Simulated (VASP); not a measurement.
The input files of a VASP run:

### POSCAR
```
SnS2
1
    1.8250000000    -3.1609930000     0.0000000000
    1.8250000000     3.1609930000     0.0000000000
    0.0000000000     0.0000000000     5.9000000000
Sn S
1 2
Direct
  0.0000000000   0.0000000000   0.0000000000
  0.3333330000   0.6666670000   0.2500000000
  0.6666670000   0.3333330000   0.7500000000
```

INCAR:
```
SYSTEM = SnS2
PREC = Accurate
ENCUT = 400
EDIFF = 1E-6
NELM = 100
ALGO = Normal
LREAL = .FALSE.
LASPH = .TRUE.
ISMEAR = 0
SIGMA = 0.05
GGA = PE
LMAXMIX = 4
LWAVE = .FALSE.
LCHARG = .FALSE.
ISIF = 2
IBRION = 0
NSW = 3
TEBEG = 300
```

File KPOINTS:
```
Automatic mesh
0
Gamma
6 6 4
0 0 0
```

POTCAR, in this order: Sn_d S (PBE.64 set). Program: vasp_std.

The run wrote:

Q: Read input and log: which fault does this run have?
A) fractional coordinates stand under the word Cartesian
B) molecular dynamics (IBRION = 0) was asked for without POTIM
C) the mesh has unequal divisions along equivalent axes and breaks the lattice's symmetry
D) the lattice vectors form a left-handed set

A: B, molecular dynamics (IBRION = 0) was asked for without POTIM. VASP stops with an error: Fatal error! IBRION=0, but no entry for POTIM on file INCAR. MUST be specified! ----> I REFUSE TO CONTINUE WITH THIS SICK JOB ... BYE!!! <----

To mend it, set POTIM to the time step in fs (1 to 2 fs suits most solids). The plain static run on this cell (PBE GGA, plane waves, VASP's PBE PAW potentials (set 64)) converges, and its OSZICAR ends with
```
   1 F= -.13151204E+02 E0= -.13151204E+02  d E =-.400158E-13
```

The compound is SnS2 in the 1T layered structure. The cell was not relaxed at this level.
